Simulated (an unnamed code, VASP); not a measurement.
**One calculation of NaLiB2C2, two programs**

Contents of INCAR:

```
PREC     = Accurate       # precision mode
ENCUT    = 520            # plane-wave cutoff, eV
EDIFF    = 1E-7           # SCF threshold, eV
ISMEAR   = 0              # smearing method
SIGMA    = 0.01           # smearing width, eV
LREAL    = F              # projectors in reciprocal space
LASPH    = T              # aspherical terms in the spheres
NELM     = 100            # most SCF steps
ALGO     = Fast           # electronic algorithm
ISIF     = 2              # what is computed and relaxed
LWAVE    = F              # write WAVECAR
LCHARG   = T              # write CHGCAR
GGA      = PS             # functional
LELF     = T              # ELF
LVHAR    = T            
NBANDS   = 21             # bands
```

KPOINTS

```
Automatic mesh
0
Gamma
  12 12 4
```

Contents of POSCAR:

```
NaLiB2C2
1.0
    2.7723502568      0.0000000000      0.0000000000
   -1.3861751284      2.4009257506      0.0000000000
    0.0000000000      0.0000000000      7.6232902767
Na Li B C
1 1 2 2
Direct
    0.0000000000      0.0000000000      0.0000000000
    0.0000000000      0.0000000000      0.5000000000
    0.3333333333      0.6666666667      0.2737695098
    0.6666666667      0.3333333333      0.7262304902
    0.3333333333      0.6666666667      0.7265192590
    0.6666666667      0.3333333333      0.2734807410
```

Input for the unnamed code:

```yaml
crystal:
  lattice:
    - [2.7723502568, 0.0, 0.0]
    - [-1.3861751284, 2.4009257506, 0.0]
    - [0.0, 0.0, 7.6232902767]
  atoms:
    - { symbol: Na, position: [0.0, 0.0, 0.0] }
    - { symbol: Li, position: [0.0, 0.0, 0.5] }
    - { symbol: B, position: [0.3333333333, 0.6666666667, 0.2737695098] }
    - { symbol: B, position: [0.6666666667, 0.3333333333, 0.7262304902] }
    - { symbol: C, position: [0.3333333333, 0.6666666667, 0.726519259] }
    - { symbol: C, position: [0.6666666667, 0.3333333333, 0.273480741] }
basis:
  ecutwfc: 420
kpoints:
  mp_grid: { grid: [12, 12, 4] }
hamiltonian:
  xc: pbesol
scf:
  occupations: { method: gaussian, width: 0.01 }
  n_extra_bands: 24
output:
  eigenvalues: true
  optics: { e_range: [0, 14], sigma: 0.1, nscf_kmesh: { grid: [18, 18, 6] } }
checkpoint:
  read: start.run
  write: ck
  compress: false
  write_wavefunctions: false
  write_every: 100000
```

Alike in both runs: task single point; functional PBEsol; k mesh 12 × 12 × 4; occupations gaussian, width 0.01 eV; no spin polarisation.

|  | VASP | unnamed code |
| --- | --- | --- |
| version | VASP 6.6.1 | unnamed code |
| potentials or method | VASP PAW PBE potentials, release 64 (Na_pv, Li_sv, B, C) | scalar-relativistic, plane waves, PAW |
| plane-wave cutoff (eV) | 520 | 420 |
| valence electrons in the cell | 24 | 26 |

|  | VASP | unnamed code | unnamed code less VASP |
| --- | --- | --- | --- |
| gap on the k mesh at the Fermi level (eV) | 1.10 | 1.11 | +0.005 |
| least direct gap on the mesh (eV) | 1.49 | 1.49 | +0.003 |

The functional is the same, so the differences come from potentials, cutoffs and numerics. The two sets of potentials don't hold the same shells in valence.

 A k mesh can miss the band edges. As with any semilocal functional, this PBEsol gap is likely too small.

Time and hardware:

|  | unnamed code | VASP |
| --- | --- | --- |
| wall time | 176 s | not given |
| run on | 1 thread | 1 core |
| processor | Intel Xeon 6975P-C (Granite Rapids) | Intel Xeon Platinum 8259CL (Skylake/Cascade Lake) |
| launch command | `dft run input.yaml --threads 1 --pin off --max-ram 3072MiB --backend cpu --events-out ev --progress --plain --runs-dir out` | `mpirun -np 1 vasp_std > vasp.out` |

Each run was timed once on a shared host, so it is rough. A run may also have computed things that aren't shown. The unnamed code was a development build.
